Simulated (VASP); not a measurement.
VASP runs on MoSi$_{2}$ (MoSi2 type) share one base input (PBE GGA, plane waves, VASP's PBE PAW potentials (set 64)) and change the settings named in each case.

**KPOINTS**
```
Automatic mesh
0
gamma
  11 11 11
0 0 0
```

**POSCAR**
```
MoSi2
1
   -1.6050000000     1.6050000000     3.9250000000
    1.6050000000    -1.6050000000     3.9250000000
    1.6050000000     1.6050000000    -3.9250000000
Si Mo
2 1
Direct
  0.6650000000   0.6650000000   0.0000000000
  0.3350000000   0.3350000000   0.0000000000
  0.0000000000   0.0000000000   0.0000000000
```

INCAR:
```
SYSTEM = MoSi2
PREC = Accurate
ENCUT = 550
EDIFF = 1E-7
NELM = 100
ALGO = Normal
LREAL = .FALSE.
LASPH = .TRUE.
ISMEAR = 1
SIGMA = 0.1
GGA = PE
LMAXMIX = 4
LWAVE = .FALSE.
LCHARG = .FALSE.
ISIF = 2
```

POTCAR, in this order: Si Mo_sv (PBE.64 set). Program: vasp_std.

```tsv
change	electronic steps
base run	14
NBANDS = 12, NEDOS = 601	14
NBANDS = 13, NEDOS = 601	14
NBANDS = 15, NEDOS = 601	14
NBANDS = 19, NEDOS = 601	15
NBANDS = 27, NEDOS = 601	15
NBANDS = 43, NEDOS = 601	14
NBANDS = 75, NEDOS = 601	14
NBANDS = 139, NEDOS = 601	14
```

The compound is MoSi2 in the MoSi2 type structure. The cell was not relaxed at this level.
